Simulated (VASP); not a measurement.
# K(110) in VASP, part 2 of 3

How does K(110) behave as a surface?

VASP 6.6.1; PBE; plane waves and PAW (K_pv).

So far. Step 2 (Potential and states of the slab): The vacuum level lies 2.39 eV above the Fermi level at the upper face; both faces agree, as the slab has next to no dipole.

### 3. The slab in a field, field -0.05

A field across the slab, with the atoms held, gives the electronic response: the dipole changes linearly with the field, and the energy has a linear term from the slab's own dipole and a quadratic one from its polarisability.

The input, INCAR:

```
SYSTEM = K
PREC = Normal
ENCUT = 300
EDIFF = 1E-06
NELM = 120
ISMEAR = -1
SIGMA = 0.1
LREAL = .FALSE.
ALGO = Fast
GGA = PE
NBANDS = 23
LORBIT = 11
LWAVE = .FALSE.
LCHARG = .FALSE.
KPAR = 2
IDIPOL = 3
LDIPOL = .TRUE.
DIPOL = 0.5 0.5 0.5
EFIELD = -0.05
LVHAR = .TRUE.
```

The input, POSCAR:

```
K
1.0
    3.6981684656     -2.6150000000      0.0000000000
    3.6981684656      2.6150000000      0.0000000000
    0.0000000000      0.0000000000     32.7926738624
K
5
Direct
    0.0000000000      0.0000000000      0.2744515448
    0.5000000000      0.5000000000      0.3872257724
    0.0000000000      0.0000000000      0.5000000000
    0.5000000000      0.5000000000      0.6127742276
    0.0000000000      0.0000000000      0.7255484552
```

The input, KPOINTS:

```
Automatic mesh
0
Gamma
12 12 1
0 0 0
```

Potentials, in the order of the species: K_pv (PBE family, release 64).

The run is started by

```
mpirun -np 2 vasp_std
```

Output:

```text
[banner, memory and clock lines left out]
running    2 mpi-ranks, on    1 nodes
 distrk:  each k-point on    1 cores,    2 groups
 distr:  one band on    1 cores,    1 groups

 POSCAR found type information on POSCAR K
 POSCAR found :  1 types and       5 ions
 LDA part: xc-table for (Slater+PW92), standard interpolation
 POSCAR, INCAR and KPOINTS ok, starting setup
 FFT: planning ... GRIDC
 FFT: planning ... GRID_SOFT
 FFT: planning ... GRID
 WAVECAR not read
 entering main loop
       N       E                     dE             d eps       ncg     rms          rms(c)
DAV:   1     0.640923927863E+02    0.64092E+02   -0.11512E+04  2785   0.693E+02
DAV:   2    -0.337853538430E+01   -0.67471E+02   -0.65248E+02  2321   0.147E+02
DAV:   3    -0.518355956349E+01   -0.18050E+01   -0.17352E+01  2553   0.225E+01
DAV:   4    -0.522751857537E+01   -0.43959E-01   -0.43907E-01  2728   0.348E+00
DAV:   5    -0.522866712459E+01   -0.11485E-02   -0.11485E-02  2864   0.435E-01    0.340E+00
RMM:   6    -0.880355943652E+01   -0.35749E+01   -0.37259E+00  2652   0.300E+00    0.537E+00
RMM:   7    -0.500034905820E+01    0.38032E+01   -0.24505E-01  2360   0.157E+00    0.168E+00
RMM:   8    -0.503353405645E+01   -0.33185E-01   -0.85160E-02  2598   0.877E-01    0.113E+00
RMM:   9    -0.495610090378E+01    0.77433E-01   -0.25687E-02  2638   0.640E-01    0.415E-01
RMM:  10    -0.494698291147E+01    0.91180E-02   -0.51571E-03  2607   0.272E-01    0.238E-01
RMM:  11    -0.494316397784E+01    0.38189E-02   -0.28940E-03  2579   0.256E-01    0.635E-02
RMM:  12    -0.494317878759E+01   -0.14810E-04   -0.55181E-04  2627   0.107E-01    0.561E-02
RMM:  13    -0.494339102253E+01   -0.21223E-03   -0.69928E-04  2638   0.922E-02    0.229E-02
RMM:  14    -0.494351263170E+01   -0.12161E-03   -0.19040E-04  2615   0.446E-02    0.168E-02
RMM:  15    -0.494365823662E+01   -0.14560E-03   -0.17887E-04  2628   0.466E-02    0.102E-02
RMM:  16    -0.494367332414E+01   -0.15088E-04   -0.36285E-05  2187   0.167E-02    0.659E-03
RMM:  17    -0.494372162565E+01   -0.48302E-04   -0.25281E-05  2481   0.193E-02    0.344E-03
RMM:  18    -0.494372505234E+01   -0.34267E-05   -0.46709E-06  1825   0.654E-03    0.289E-03
RMM:  19    -0.494373588726E+01   -0.10835E-04   -0.81797E-06  2011   0.953E-03    0.201E-03
RMM:  20    -0.494373709955E+01   -0.12123E-05   -0.92999E-07  1449   0.315E-03    0.145E-03
RMM:  21    -0.494374210422E+01   -0.50047E-05   -0.11239E-06  1576   0.446E-03    0.523E-04
RMM:  22    -0.494374555857E+01   -0.34544E-05   -0.34821E-07  1310   0.199E-03    0.517E-04
RMM:  23    -0.494374933463E+01   -0.37761E-05   -0.21849E-07   724   0.105E-03    0.381E-04
RMM:  24    -0.494375066770E+01   -0.13331E-05   -0.16268E-07   910   0.174E-03    0.194E-04
RMM:  25    -0.494375072487E+01   -0.57174E-07   -0.22388E-08   629   0.123E-03
   1 F= -.49437507E+01 E0= -.48749845E+01  d E =-.137532E+00
```

The job ended after 2 min (2 MPI ranks of AMD EPYC 7R43, shared host; peak memory 0.65 GiB; 4 min of CPU time).

OUTCAR, selected parts (step 3):

```text
The static configuration has the point symmetry D_2h.

 Found     43 irreducible k-points:

   k-points           NKPTS =     43   k-points in BZ     NKDIM =     43   number of bands    NBANDS=     23

   NELECT =      35.0000    total number of electrons

 dipolmoment           0.000000      0.000000     -0.108966 electrons x Angstroem

 E-fermi :  -1.6448

 k-point     1 :       0.0000    0.0000    0.0000
  band No.  band energies     occupation
    ...
     16      -3.7588      2.00000
     17      -3.4994      2.00000
     18      -3.0639      2.00000
     19      -2.4778      1.99952
     20      -1.8031      1.65931
     21      -0.9931      0.00295
     22      -0.4949      0.00002
     23       0.1212      0.00000

 k-point     2 :       0.0833   -0.0000    0.0000
  band No.  band energies     occupation
    ...
     16      -3.6926      2.00000
     17      -3.4343      2.00000
     18      -3.0003      2.00000
     19      -2.4157      1.99910
     20      -1.7424      1.45289
     21      -0.9543      0.00200
     22      -0.4435      0.00001
     23       0.1650      0.00000

  Total        0.2665023      0.0375239      0.1220831      0.0000000      0.0000000      0.0000000
  in kB        0.6732034      0.0947881      0.3083905      0.0000000      0.0000000      0.0000000
  external PRESSURE =       0.3587940 kB  Pullay stress =       0.0000000 kB

 POSITION                                       TOTAL-FORCE (eV/Angst)
 -----------------------------------------------------------------------------------
      0.00000      0.00000      9.00000         0.000000      0.000000     -0.004698
      3.69817      0.00000     12.69817        -0.000000      0.000000     -0.008838
      0.00000      0.00000     16.39634         0.000000      0.000000     -0.000180
      3.69817      0.00000     20.09451         0.000000      0.000000      0.009322
      0.00000      0.00000     23.79267        -0.000000      0.000000      0.004394
 -----------------------------------------------------------------------------------
    total drift:                                0.000000      0.000000      0.000208

  FREE ENERGIE OF THE ION-ELECTRON SYSTEM (eV)
  ---------------------------------------------------
  free  energy   TOTEN  =        -4.9437507249 eV

  energy  without entropy=       -4.8062182595  energy(sigma->0) =       -4.87498449

 vacuum level on the upper side and lower side of the slab         1.040         0.466

 total charge
# of ion       s       p       d       tot
------------------------------------------
    1        0.157   5.993   0.009   6.159
    2        0.151   6.010   0.013   6.174
    3        0.151   6.012   0.012   6.175
    4        0.150   6.010   0.013   6.174
    5        0.157   5.992   0.009   6.159
--------------------------------------------------
tot          0.766  30.018   0.057  30.841

[... 7 parts as in an earlier step ...]

[... 5 further parts left out ...]
```

Numbers from this step:

```yaml
electronic_cycles: 25
free_energy_toten: -4.944 eV
energy_at_zero_smearing: -4.875 eV
fermi_energy: -1.645 eV
dipole_moment: 0, 0, -0.1090 e·Å
```

Zero at the Fermi level. Table of planar average of the electrostatic potential by height:

height (Å), planar average of the electrostatic potential (eV) and a bar from the least value:
```
        0       2.40 ##########################
        1       2.14 ######################
        2       2.19 #######################
        3       2.24 ########################
        4       2.28 ########################
        5       2.31 #########################
        6       2.25 ########################
        7       1.86 ##################
        8       0.61 
        9       0.87 ####
       10       0.97 #####
       11       1.78 #################
       12       0.84 ###
       13       0.93 #####
       14       1.35 ###########
       15       1.49 #############
       16       0.91 ####
       17       0.87 ####
       18       1.72 ################
       19       1.05 ######
       20       0.95 #####
       21       0.87 ####
       22       1.83 ##################
       23       0.87 ####
       24       0.80 ###
       25       0.84 ###
       26       2.00 ####################
       27       2.34 #########################
       28       2.45 ###########################
       29       2.52 ############################
       30       2.57 #############################
       31       2.62 #############################
       32       2.67 ##############################
```

VASP counts the dipole in electrons times Å, so a positive number points the physical dipole along −c. A positive EFIELD is likewise a physical field along −c.

Energy at zero smearing: -4.87498 eV.

### 4. The slab in a field, field 0.05

INCAR, as its differences from that of step 3:

```diff
@@ -18,3 +18,3 @@
 DIPOL = 0.5 0.5 0.5
-EFIELD = -0.05
+EFIELD = 0.05
 LVHAR = .TRUE.
```

POSCAR is that of step 3.

KPOINTS is that of step 3.

The run is started by

```
mpirun -np 2 vasp_std
```

Output:

```text
[... set-up lines as in an earlier step ...]
 entering main loop
       N       E                     dE             d eps       ncg     rms          rms(c)
DAV:   1     0.639732594088E+02    0.63973E+02   -0.11515E+04  2793   0.693E+02
DAV:   2    -0.338010707850E+01   -0.67353E+02   -0.65042E+02  2314   0.147E+02
DAV:   3    -0.518383639510E+01   -0.18037E+01   -0.17446E+01  2575   0.224E+01
DAV:   4    -0.522742630625E+01   -0.43590E-01   -0.43532E-01  2712   0.343E+00
DAV:   5    -0.522866813161E+01   -0.12418E-02   -0.12418E-02  2858   0.442E-01    0.340E+00
RMM:   6    -0.880487356145E+01   -0.35762E+01   -0.36919E+00  2652   0.300E+00    0.537E+00
RMM:   7    -0.500022106042E+01    0.38047E+01   -0.24598E-01  2371   0.157E+00    0.168E+00
RMM:   8    -0.503342935554E+01   -0.33208E-01   -0.83897E-02  2600   0.878E-01    0.112E+00
RMM:   9    -0.495602254810E+01    0.77407E-01   -0.25552E-02  2639   0.638E-01    0.414E-01
RMM:  10    -0.494695277273E+01    0.90698E-02   -0.51608E-03  2606   0.272E-01    0.237E-01
RMM:  11    -0.494316455822E+01    0.37882E-02   -0.28833E-03  2581   0.256E-01    0.634E-02
RMM:  12    -0.494317274082E+01   -0.81826E-05   -0.55742E-04  2626   0.107E-01    0.555E-02
RMM:  13    -0.494339217316E+01   -0.21943E-03   -0.70007E-04  2636   0.920E-02    0.228E-02
RMM:  14    -0.494351321327E+01   -0.12104E-03   -0.19241E-04  2616   0.445E-02    0.168E-02
RMM:  15    -0.494365885362E+01   -0.14564E-03   -0.17849E-04  2615   0.466E-02    0.103E-02
RMM:  16    -0.494367347832E+01   -0.14625E-04   -0.36871E-05  2197   0.167E-02    0.658E-03
RMM:  17    -0.494372175306E+01   -0.48275E-04   -0.25413E-05  2475   0.196E-02    0.343E-03
RMM:  18    -0.494372509636E+01   -0.33433E-05   -0.47838E-06  1825   0.662E-03    0.292E-03
RMM:  19    -0.494373588474E+01   -0.10788E-04   -0.82738E-06  2029   0.980E-03    0.208E-03
RMM:  20    -0.494373709185E+01   -0.12071E-05   -0.94182E-07  1464   0.323E-03    0.151E-03
RMM:  21    -0.494374198956E+01   -0.48977E-05   -0.11410E-06  1568   0.453E-03    0.507E-04
RMM:  22    -0.494374549051E+01   -0.35009E-05   -0.36625E-07  1341   0.208E-03    0.525E-04
RMM:  23    -0.494374916711E+01   -0.36766E-05   -0.19875E-07   715   0.101E-03    0.389E-04
RMM:  24    -0.494375066839E+01   -0.15013E-05   -0.18120E-07   920   0.177E-03    0.204E-04
RMM:  25    -0.494375072446E+01   -0.56070E-07   -0.24415E-08   638   0.124E-03
   1 F= -.49437507E+01 E0= -.48749845E+01  d E =-.137532E+00
```

Elapsed: 2.1 min, on 2 MPI ranks; peak memory 0.64 GiB.

From OUTCAR (step 4):

```text
The static configuration has the point symmetry D_2h.

 Found     43 irreducible k-points:

   NELECT =      35.0000    total number of electrons

 dipolmoment           0.000000      0.000000      0.108965 electrons x Angstroem

 E-fermi :  -1.6448

 k-point     4 :       0.2500    0.0000    0.0000
  band No.  band energies     occupation
    ...
     15     -17.2104      2.00000
     16      -3.1772      2.00000
     17      -2.9280      1.99999
     18      -2.5068      1.99964
     19      -1.9366      1.89748
     20      -1.2789      0.05026
     21      -0.6475      0.00009
     22      -0.0847      0.00000
     23       0.3742      0.00000

  Total        0.2665025      0.0375250      0.1220791      0.0000000      0.0000000      0.0000000
  in kB        0.6732039      0.0947909      0.3083805      0.0000000      0.0000000      0.0000000
  external PRESSURE =       0.3587917 kB  Pullay stress =       0.0000000 kB

 POSITION                                       TOTAL-FORCE (eV/Angst)
 -----------------------------------------------------------------------------------
      0.00000      0.00000      9.00000        -0.000000      0.000000     -0.004397
      3.69817      0.00000     12.69817        -0.000000      0.000000     -0.009351
      0.00000      0.00000     16.39634         0.000000      0.000000      0.000191
      3.69817      0.00000     20.09451         0.000000      0.000000      0.008859
      0.00000      0.00000     23.79267         0.000000      0.000000      0.004698
 -----------------------------------------------------------------------------------
    total drift:                               -0.000000      0.000000     -0.000281

  FREE ENERGIE OF THE ION-ELECTRON SYSTEM (eV)
  ---------------------------------------------------
  free  energy   TOTEN  =        -4.9437507245 eV

  energy  without entropy=       -4.8062182749  energy(sigma->0) =       -4.87498450

 vacuum level on the upper side and lower side of the slab         0.466         1.040

 total charge
# of ion       s       p       d       tot
------------------------------------------
    1        0.157   5.992   0.009   6.159
    2        0.150   6.010   0.013   6.174
    3        0.151   6.012   0.012   6.175
    4        0.151   6.010   0.013   6.174
    5        0.157   5.993   0.009   6.159
--------------------------------------------------
tot          0.766  30.018   0.057  30.841

[... 13 parts as in an earlier step ...]

[... 1 further part left out ...]
```

Numbers from this step:

```yaml
dipole_moment: 0, 0, 0.1090 e·Å
```

Zero at the Fermi level. Table of planar average of the electrostatic potential by height:

| height (Å) | planar average of the electrostatic potential (eV) |
| --- | --- |
| 0 | 2.40 |
| 1 | 2.66 |
| 2 | 2.61 |
| 3 | 2.56 |
| 4 | 2.50 |
| 5 | 2.44 |
| 6 | 2.30 |
| 7 | 1.85 |
| 8 | 0.593 |
| 9 | 0.864 |
| 10 | 0.971 |
| 11 | 1.79 |
| 12 | 0.840 |
| 13 | 0.931 |
| 14 | 1.35 |
| 15 | 1.49 |
| 16 | 0.908 |
| 17 | 0.865 |
| 18 | 1.72 |
| 19 | 1.05 |
| 20 | 0.956 |
| 21 | 0.866 |
| 22 | 1.82 |
| 23 | 0.871 |
| 24 | 0.807 |
| 25 | 0.858 |
| 26 | 2.00 |
| 27 | 2.28 |
| 28 | 2.31 |
| 29 | 2.27 |
| 30 | 2.23 |
| 31 | 2.18 |
| 32 | 2.13 |

Energy at zero smearing: -4.87498 eV.

### 5. The slab in a field, field 0.1

INCAR, as its differences from that of step 4:

```diff
@@ -18,3 +18,3 @@
 DIPOL = 0.5 0.5 0.5
-EFIELD = 0.05
+EFIELD = 0.1
 LVHAR = .TRUE.
```

POSCAR is that of step 4.

KPOINTS is that of step 4.

The run is started by

```
mpirun -np 2 vasp_std
```

Output:

```text
[... set-up lines as in an earlier step ...]
 entering main loop
       N       E                     dE             d eps       ncg     rms          rms(c)
DAV:   1     0.637106341981E+02    0.63711E+02   -0.11518E+04  2793   0.693E+02
DAV:   2    -0.361032779582E+01   -0.67321E+02   -0.65138E+02  2286   0.148E+02
DAV:   3    -0.556620142806E+01   -0.19559E+01   -0.19110E+01  2566   0.232E+01
DAV:   4    -0.561741779977E+01   -0.51216E-01   -0.51131E-01  2761   0.372E+00
[...]
RMM:  26    -0.495191787223E+01   -0.10385E-05   -0.60045E-08   730   0.108E-03    0.285E-04
RMM:  27    -0.495191992589E+01   -0.20537E-05   -0.35352E-07  1165   0.211E-03    0.507E-04
RMM:  28    -0.495192007680E+01   -0.15091E-06   -0.19683E-08   602   0.929E-04
   1 F= -.49519201E+01 E0= -.48831440E+01  d E =-.137552E+00
```

The job ended after 2.4 min (2 MPI ranks; peak memory 0.65 GiB; 4.8 min of CPU time).

OUTCAR, selected parts (step 5):

```text
  Total        0.2694909      0.0405707      0.1168476      0.0000000      0.0000000      0.0000000
  in kB        0.6807527      0.1024845      0.2951651      0.0000000      0.0000000      0.0000000
  external PRESSURE =       0.3594675 kB  Pullay stress =       0.0000000 kB

 POSITION                                       TOTAL-FORCE (eV/Angst)
 -----------------------------------------------------------------------------------
      0.00000      0.00000      9.00000         0.000000      0.000000     -0.004739
      3.69817      0.00000     12.69817        -0.000000      0.000000     -0.009957
      0.00000      0.00000     16.39634        -0.000000      0.000000     -0.000035
      3.69817      0.00000     20.09451        -0.000000      0.000000      0.008761
      0.00000      0.00000     23.79267        -0.000000      0.000000      0.005970
 -----------------------------------------------------------------------------------
    total drift:                               -0.000000      0.000000      0.000242

  FREE ENERGIE OF THE ION-ELECTRON SYSTEM (eV)
  ---------------------------------------------------
  free  energy   TOTEN  =        -4.9519200768 eV

  energy  without entropy=       -4.8143679000  energy(sigma->0) =       -4.88314399

[... 2 parts as in an earlier step ...]

[... 1 further part left out ...]
[key lines of the parts left out:]
E-fermi :  -1.6471
```

Energy at zero smearing: -4.88314 eV.

### 6. Side by side

Times are for 2 MPI ranks of AMD EPYC 7R43, shared host. The series side by side:

| no. | field | electronic cycles | free energy (TOTEN) (eV) | time | memory (GiB) |
| --- | --- | --- | --- | --- | --- |
| 1 | -0.05 | 25 | -4.944 | 2 min | 0.65 |
| 2 | 0.05 | 25 | -4.944 | 2.1 min | 0.64 |
| 3 | 0.1 | 28 | -4.952 | 2.4 min | 0.65 |

(Continued in part 3 of 3.)

[Lines on the potential files, build, host, timing and source positions are cut from VASP's logs without a mark.]

[Logs are printed without paths, hosts, clocks, repeated set-up lines and the standing remarks that a program may print on its own settings, such as how far it seeks lower states.]

[Hosts, paths, dates, database ids (printed as entryN), source tags and the programs' standing remarks are cut or masked in the printed files.]

[In band tables of VASP the shares of atoms and orbitals are scaled to a sum of 1 inside the atoms' spheres.]

[Runs that stopped without an error message from VASP are left out.]
